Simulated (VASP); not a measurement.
# PmN (F-43m) in VASP: single point with PBE

Aim: the single point of PmN with PBE.

Program: VASP 6.6.1. These are calculated values, not measurements. Logs are shortened: lines on timing, memory, paths and dates and some standing lists are left out, and cuts for length are marked.

## 1. The cell of the first run

Symmetry: F-43m, No. 216, cubic system. Conventional cell: a = 5.529 Å, b = 5.529 Å, c = 5.529 Å, α = 90.00°, β = 90.00°, γ = 90.00°. Within 3.2 Å of Pm (site symmetry -43m) lie 4 N at 2.39 Å. N (site symmetry -43m) has 4 Pm at 2.39 Å within 3.2 Å.

## 2. Single point, PBE, collinear spin, ferromagnetic start

The input, INCAR:

```
ALGO = Normal ; EDIFF = 1E-6
ENCUT = 600 ; GGA = PE
GGA_COMPAT = False ; ISIF = 2
ISMEAR = -1 ; ISPIN = 2
LASPH = True ; LCHARG = False
LMAXMIX = 6 ; LORBIT = 11
LREAL = False ; LWAVE = False
MAGMOM = 5.5 0 ; NBANDS = 21
NELM = 200 ; PREC = Accurate
SIGMA = 0.05
```

The input, KPOINTS:

```
k-points
0
Gamma
  8 8 8
```

The input, POSCAR:

```
PmN
1.0
    0.0000000000      2.7642955000      2.7642955000
    2.7642955000      0.0000000000      2.7642955000
    2.7642955000      2.7642955000      0.0000000000
Pm N
1 1
Direct
    0.0000000000      0.0000000000      0.0000000000
    0.2500000000      0.2500000000      0.2500000000
```

Potentials or basis: VASP PAW PBE potentials, release 64 (Pm, N).

Launch:

```
$ cat potpaw_PBE.64/Pm/POTCAR potpaw_PBE.64/N/POTCAR > POTCAR
$ mpirun -np 1 vasp_std > vasp.out
```

OUTCAR:

```text
EDIFF = 1E-6
   ENCUT = 600
   GGA = PE
   ISIF = 2
   ISMEAR = -1
   ISPIN = 2
   LASPH = True
   LORBIT = 11
   LREAL = False
   NELM = 200
   PREC = Accurate

 ion  position               nearest neighbor table
   1  0.000  0.000  0.000-   2 2.39   2 2.39   2 2.39   2 2.39
   2  0.250  0.250  0.250-   1 2.39   1 2.39   1 2.39   1 2.39

  LATTYP: Found a face centered cubic cell.
 ALAT       =     5.5285910000

  Lattice vectors:

 A1 = (   0.0000000000,   2.7642955000,   2.7642955000)
 A2 = (   2.7642955000,   0.0000000000,   2.7642955000)
 A3 = (   2.7642955000,   2.7642955000,   0.0000000000)

Analysis of symmetry for initial positions (statically):
=====================================================================
 Subroutine PRICEL returns:
 Original cell was already a primitive cell.

 Routine SETGRP: Setting up the symmetry group for a
 face centered cubic supercell.

 Subroutine GETGRP returns: Found 24 space group operations
 (whereof 24 operations were pure point group operations)
 out of a pool of 48 trial point group operations.

The static configuration has the point symmetry T_d .

Analysis of symmetry for dynamics (positions and initial velocities):
=====================================================================
 Subroutine PRICEL returns:
 Original cell was already a primitive cell.

 Routine SETGRP: Setting up the symmetry group for a
 face centered cubic supercell.

 Subroutine GETGRP returns: Found 24 space group operations
 (whereof 24 operations were pure point group operations)
 out of a pool of 48 trial point group operations.

The dynamic configuration has the point symmetry T_d .

Analysis of structural, dynamic, and magnetic symmetry:
=====================================================================
 Subroutine PRICEL returns:
 Original cell was already a primitive cell.

 Routine SETGRP: Setting up the symmetry group for a
 face centered cubic supercell.

 Subroutine GETGRP returns: Found 24 space group operations
 (whereof 24 operations were pure point group operations)
 out of a pool of 48 trial point group operations.

The overall configuration has the point symmetry T_d .

 Subroutine INISYM returns: Found 24 space group operations
 (whereof 24 operations are pure point group operations),
 and found     1 'primitive' translations

----------------------------------------------------------------------------------------

                                     Primitive cell

  volume of cell :      42.2458

  direct lattice vectors                    reciprocal lattice vectors
     0.000000000  2.764295500  2.764295500    -0.180877913  0.180877913  0.180877913
     2.764295500  0.000000000  2.764295500     0.180877913 -0.180877913  0.180877913
     2.764295500  2.764295500  0.000000000     0.180877913  0.180877913 -0.180877913

  length of vectors
     3.909304187  3.909304187  3.909304187     0.313289735  0.313289735  0.313289735

  position of ions in fractional coordinates (direct lattice)
     0.000000000  0.000000000  0.000000000
     0.250000000  0.250000000  0.250000000

  ion indices of the primitive-cell ions
   primitive index   ion index
                 1           1
                 2           2

----------------------------------------------------------------------------------------

 KPOINTS: k-points

Automatic generation of k-mesh.
 Grid dimensions read from file:
 generate k-points for:    8    8    8

 Generating k-lattice:

  Cartesian coordinates                     Fractional coordinates (reciprocal lattice)
    -0.022609739  0.022609739  0.022609739     0.125000000  0.000000000  0.000000000
     0.022609739 -0.022609739  0.022609739     0.000000000  0.125000000  0.000000000
     0.022609739  0.022609739 -0.022609739     0.000000000  0.000000000  0.125000000

  Length of vectors
     0.039161217  0.039161217  0.039161217

  Shift w.r.t. Gamma in fractional coordinates (k-lattice)
     0.000000000  0.000000000  0.000000000

 Subroutine IBZKPT returns following result:
 ===========================================

 Found     29 irreducible k-points:

 Following reciprocal coordinates:
            Coordinates               Weight
  0.000000  0.000000  0.000000      1.000000
  0.125000  0.000000  0.000000      8.000000
  0.250000  0.000000  0.000000      8.000000
  0.375000  0.000000  0.000000      8.000000
  0.500000  0.000000  0.000000      4.000000
  0.125000  0.125000  0.000000      6.000000
[... 16 lines left out ...]
  0.500000  0.250000  0.125000     48.000000
 -0.375000  0.250000  0.125000     24.000000
 [... further k-points ...]
   k-points           NKPTS =     29   k-points in BZ     NKDIM =     29   number of bands    NBANDS=     21
   number of dos      NEDOS =    301   number of ions     NIONS =      2
   total plane-waves  NPLWV =  32768
   dimension x,y,z NGX =    32 NGY =   32 NGZ =   32
   dimension x,y,z NGXF=    64 NGYF=   64 NGZF=   64
   ions per type =               1   1
   NGX,Y,Z   is equivalent  to a cutoff of  13.61, 13.61, 13.61 a.u.
   NGXF,Y,Z  is equivalent  to a cutoff of  27.22, 27.22, 27.22 a.u.
 SYSTEM =  unknown system
   PREC   = accura    normal or accurate (medium, high low for compatibility)
   ISTART =      0    job   : 0-new  1-cont  2-samecut
   ICHARG =      2    charge: 1-file 2-atom 10-const
   ISPIN  =      2    spin polarized calculation?
   LNONCOLLINEAR =      F non collinear calculations
   LSORBIT =      F    spin-orbit coupling
   LASPH  =      T    aspherical Exc in radial PAW
   ENCUT  =  600.0 eV  44.10 Ry    6.64 a.u.   7.81  7.81  7.81*2*pi/ulx,y,z
   NELM   =    200;   NELMIN=  2; NELMDL= -5     # of ELM steps
   EDIFF  = 0.1E-05   stopping-criterion for ELM
   LREAL  =      F    real-space projection
   EDIFFG = 0.1E-04   stopping-criterion for IOM
   NSW    =      0    number of steps for IOM
   IBRION =     -1    ionic relax: 0-MD 1-quasi-New 2-CG
   NFREE  =      0    steps in history (QN), initial steepest desc. (CG)
   ISIF   =      2    stress and relaxation
   ISYM   =      2    0-nonsym 1-usesym 2-fastsym
   POTIM  = 0.5000    time-step for ionic-motion
   TEBEG  =    0.0;   TEEND  =   0.0 temperature during run
   PSTRESS=    0.0 pullay stress
   NELECT =      20.0000    total number of electrons
   NUPDOWN=      -1.0000    fix difference up-down
   EMIN   =  10.00;   EMAX   =-10.00  energy-range for DOS
   EFERMI =   0.00;   METHOD = LEGACY
   ISMEAR =    -1;   SIGMA  =   0.05  broadening in eV -4-tet -1-fermi 0-gaus
   EFERMI_NEDOS =   21; number of points for ismear=-14 and -15
   IALGO  =     38    algorithm
   IMIX   =      4    mixing-type and parameters
     AMIX     =   0.40;   BMIX     =  1.00
     AMIX_MAG =   1.60;   BMIX_MAG =  1.00
  volume/ion in A,a.u.               =      21.12       142.54
  Fermi-wavevector in a.u.,A,eV,Ry     =   1.275921  2.411141 22.149927  1.627974
  Thomas-Fermi vector in A             =   2.408606
   LORBIT       =     11    0 simple, 1 ext, 2 COOP (PROOUT), +10 PAW based schemes
   GGA     = PE    functional components
   LHFCALC =     F    Hartree Fock is set to
   AEXX    =    0.0000 exact exchange contribution
   IVDW    =     0    specifies the selected vdW correction
   LEPSILON=     F    determine dielectric tensor
   LRPA    =     F    only Hartree local field effects (RPA)
 spin polarized calculation
  energy-cutoff  :      600.00
  volume of cell :       42.25
 maximum number of plane-waves:      1424
   NGX = 15   NGY = 15   NGZ = 15

 number of electron      20.0000003 magnetization       3.9999926

 Free energy of the ion-electron system (eV)
  ---------------------------------------------------
  ext. energy  EPLUGINS =         0.00000000
  ---------------------------------------------------
  free energy    TOTEN  =       -18.06130760 eV

  energy without entropy =      -18.00239123  energy(sigma->0) =      -18.03184941

 E-fermi :   4.6933     XC(G=0):  -9.7904

 val. band max:        4.6737794491   @ k =   0.5000   0.3750   0.0000
 cond. band min:       4.7093949620   @ k =  -0.3750   0.5000   0.1250
 fundamental gap:      0.0356155130
 Fermi energy:         4.6933056662

 spin component 1

 k-point     1 :       0.0000    0.0000    0.0000
  band No.  band energies     occupation
      1     -33.3618      1.00000
      2     -13.4098      1.00000
      3     -13.4098      1.00000
      4     -13.4098      1.00000
      5      -7.5461      1.00000
      6       2.3888      1.00000
[... 13 lines left out ...]
     20      12.2816      0.00000
     21      12.2816      0.00000
[... 529 lines left out ...]
 k-point    24 :      -0.3750    0.2500    0.1250
  band No.  band energies     occupation
      1     -33.2956      1.00000
      2     -14.2315      1.00000
      3     -13.7186      1.00000
      4     -13.5670      1.00000
      5      -6.5770      1.00000
      6       2.6489      1.00000
[... 13 lines left out ...]
     20      12.0862      0.00000
     21      13.0369      0.00000

 [... further k-points ...]

 spin component 2

 k-point     1 :       0.0000    0.0000    0.0000
  band No.  band energies     occupation
      1     -31.4689      1.00000
      2     -12.0496      1.00000
      3     -12.0496      1.00000
      4     -12.0496      1.00000
      5      -7.7996      1.00000
      6       2.3765      1.00000
[... 13 lines left out ...]
     20      12.7549      0.00000
     21      12.7549      0.00000
[... 529 lines left out ...]
 k-point    24 :      -0.3750    0.2500    0.1250
  band No.  band energies     occupation
      1     -31.3875      1.00000
      2     -13.1278      1.00000
      3     -12.4212      1.00000
      4     -12.2368      1.00000
      5      -6.6390      1.00000
      6       2.7430      1.00000
[... 13 lines left out ...]
     20      12.7345      0.00000
     21      13.6619      0.00000

 [... further k-points ...]

------------------------ aborting loop because EDIFF is reached ----------------------------------------

  FORCE on cell =-STRESS in cart. coord.  units (eV):
  Direction    XX          YY          ZZ          XY          YZ          ZX
  --------------------------------------------------------------------------------------
  -------------------------------------------------------------------------------------
  Total       -1.3233529     -1.3233529     -1.3233529      0.0000000     -0.0000000      0.0000000
  in kB      -50.1883423    -50.1883423    -50.1883423      0.0000000     -0.0000000      0.0000000
  external PRESSURE =     -50.1883423 kB  Pullay stress =       0.0000000 kB

 VOLUME and BASIS-vectors are now :
 -----------------------------------------------------------------------------
  energy-cutoff  :      600.00
  volume of cell :       42.25
      direct lattice vectors                 reciprocal lattice vectors
     0.000000000  2.764295500  2.764295500    -0.180877913  0.180877913  0.180877913
     2.764295500  0.000000000  2.764295500     0.180877913 -0.180877913  0.180877913
     2.764295500  2.764295500  0.000000000     0.180877913  0.180877913 -0.180877913

 POSITION                                       TOTAL-FORCE (eV/Angst)
 -----------------------------------------------------------------------------------
      0.00000      0.00000      0.00000         0.000000      0.000000      0.000000
      1.38215      1.38215      1.38215        -0.000000     -0.000000     -0.000000
 -----------------------------------------------------------------------------------
    total drift:                                0.000000      0.000000      0.000000

  FREE ENERGIE OF THE ION-ELECTRON SYSTEM (eV)
  ---------------------------------------------------
  free  energy   TOTEN  =       -18.0613075976 eV

  energy  without entropy=      -18.0023912259  energy(sigma->0) =      -18.03184941

 total charge

# of ion       s       p       d       f       tot
--------------------------------------------------
    1        2.016   5.573   0.564   4.189  12.342
    2        1.265   2.344   0.000   0.000   3.608
--------------------------------------------------
tot          3.281   7.916   0.564   4.189  15.950

 magnetization (x)

# of ion       s       p       d       f       tot
--------------------------------------------------
    1       -0.012   0.002   0.036   4.037   4.063
    2       -0.009  -0.180   0.000   0.000  -0.188
--------------------------------------------------
tot         -0.021  -0.178   0.036   4.037   3.874
```

Wall time 2.4 min (1 thread of Intel Xeon 8481C, shared host); peak memory 0.24 GiB.

What came out:

* Free energy: -18.0613 eV
* Pressure: -5.0 GPa
* Band gap on the k mesh: 0.01 eV
* Net moment: 4.00 μB per cell
* Site moments: Pm +4.06; N -0.19 μB
* Valence electrons inside the program's atomic spheres: Pm 12.34; N 3.61

Caveat: the magnetic or orbital state may not be the lowest; the cell stands under tension; the smearing spreads over this small gap; spin-orbit coupling is left out, which moves the levels of the heavy elements; semilocal functionals describe open f shells poorly, which spoils levels, moments and volumes. The state reached can hang on the start; a lower one may exist.

The gap in the log of VASP goes by the Fermi energy; the results here count the filled bands.